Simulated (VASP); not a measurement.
Here is the system:

```
CELL_PARAMETERS angstrom
      1.82324    -3.15795     0.00000
      1.82324     3.15795     0.00000
      0.00000     0.00000     5.48628
ATOMIC_POSITIONS crystal
  Mn 0.00000 0.00000 0.50000
  Mn 0.00000 0.00000 0.00000
  As 0.33333 0.66667 0.25000
  As 0.66667 0.33333 0.75000
```
Starting moments (μB, in the order of the record's atoms Mn Mn As As): 2.8 2.8 -0.1 -0.1.

Calculation: PW91 GGA, VASP's PBE PAW potentials (set 64) (plane waves; VASP 6.6.1). Settings: 520 eV cut-off, Gaussian smearing of 0.050 eV, potentials Mn_pv As.

Problem. Give the spin-up energies of bands 11 to 24 at the high-symmetry points, in eV from the Fermi level.

Solution. 
```csv
band,Γ,M,K,A,L,H
11,-4.21,-4.10,-5.08,-3.45,-3.51,-4.80
12,-3.30,-3.99,-3.79,-3.45,-3.51,-4.80
13,-2.68,-3.47,-3.79,-3.45,-3.36,-3.46
14,-2.68,-3.39,-2.69,-3.45,-3.36,-3.46
15,-2.39,-2.21,-2.37,-2.21,-2.19,-2.18
16,-2.39,-2.00,-1.88,-2.21,-2.19,-2.18
17,-1.35,-1.79,-1.88,-2.21,-1.87,-1.82
18,-1.35,-1.77,-1.56,-2.21,-1.87,-1.82
19,0.17,-1.68,-1.56,-0.62,-1.54,-1.08
20,0.65,-1.40,-1.24,-0.62,-1.54,-1.08
21,0.65,-1.19,-0.13,2.42,0.79,-1.07
22,1.83,0.03,-0.13,2.42,0.79,-1.07
23,3.33,1.65,0.78,2.42,1.85,3.27
24,3.33,3.70,0.78,2.42,1.85,3.27
```

Problem. Give the spin-down energies of bands 11 to 24 at the high-symmetry points, in eV from the Fermi level.

Solution. 
| band | Γ | M | K | A | L | H |
|---|---|---|---|---|---|---|
| 11 | -3.15 | -3.36 | -4.51 | -2.23 | -2.60 | -4.52 |
| 12 | -1.46 | -3.32 | -3.12 | -2.23 | -2.60 | -4.52 |
| 13 | -0.50 | -2.98 | -3.12 | -2.23 | -2.40 | -2.32 |
| 14 | -0.50 | -2.13 | -2.58 | -2.23 | -2.40 | -2.32 |
| 15 | -0.23 | -1.66 | -0.36 | 0.11 | -0.28 | 0.20 |
| 16 | -0.23 | 0.49 | 0.45 | 0.11 | -0.28 | 0.20 |
| 17 | 0.68 | 0.51 | 0.45 | 0.11 | 0.70 | 0.32 |
| 18 | 0.68 | 0.55 | 0.87 | 0.11 | 0.70 | 0.32 |
| 19 | 1.10 | 0.61 | 0.87 | 0.75 | 0.84 | 1.04 |
| 20 | 1.10 | 1.18 | 0.87 | 0.75 | 0.84 | 1.04 |
| 21 | 1.78 | 1.21 | 1.68 | 3.37 | 2.10 | 1.31 |
| 22 | 2.56 | 1.99 | 1.68 | 3.37 | 2.10 | 1.31 |
| 23 | 4.07 | 3.42 | 2.44 | 3.37 | 3.20 | 4.29 |
| 24 | 4.56 | 4.74 | 2.44 | 3.37 | 3.20 | 4.29 |

It has no gap at this level: it comes out as a metal or semimetal.

The compound is MnAs in the NiAs type structure. It was relaxed first, which changed the volume by -8 %.
